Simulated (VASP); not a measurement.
VASP runs on LaPd5 (space group P6/mmm) share one base input (PBEsol GGA, plane waves, VASP's PBE PAW potentials (set 64)) and change the settings named in each case.

**POSCAR**
```
LaPd5
1
    5.3411600000     0.0000000000     0.0000000000
   -2.6705800000     4.6255800000     0.0000000000
    0.0000000000     0.0000000000     4.4877000000
La Pd
1 5
Direct
  0.0000000000   0.0000000000   0.0000000000
  0.0000000000   0.5000000000   0.5000000000
  0.5000000000   0.0000000000   0.5000000000
  0.5000000000   0.5000000000   0.5000000000
  0.3333330000   0.6666670000   0.0000000000
  0.6666670000   0.3333330000   0.0000000000
```

INCAR:
```
SYSTEM=LaPd5
PREC=Accurate; ENCUT=300; LREAL=.FALSE.
LASPH=.TRUE.
EDIFF=1E-6; NELM=100; ALGO=Normal
LMAXMIX=6
ISMEAR=0; SIGMA=0.136
GGA=PS
ISIF=2
LWAVE=.FALSE.; LCHARG=.FALSE.
```

File KPOINTS:
```
Automatic mesh
0
Gamma
  7 7 7
```

POTCAR, in this order: La Pd (PBE.64 set). Program: vasp_std.

```tsv
change	E (eV/atom)	P (GPa)	−TS (eV)
base run	-6.4106	-4.54	-0.0563
GGA removed, POTCAR La Pd (LDA.64 set)	-6.8769	-8.30	-0.0560
GGA_COMPAT = .FALSE., LNONCOLLINEAR = .TRUE., LSORBIT = .TRUE., MAGMOM = 0.0 0.0 0.0 0.0 0.0 0.0 0.0 0.0 0.0 0.0 0.0 0.0 0.0 0.0 0.0 0.0 0.0 0.0, program vasp_ncl	-6.4908	-4.54	-0.0555
KPOINTS 5×5×5 Γ-centred mesh	-6.4057	-4.48	-0.0524
```
 Energies of different potentials or functionals have different zeros.

The structure comes from a computed database's LaPd5 entry (P6/mmm); how it stands against other phases isn't given here. The cell was not relaxed at this level. The electron count is odd and the run is not spin-polarised, which forces a metal.
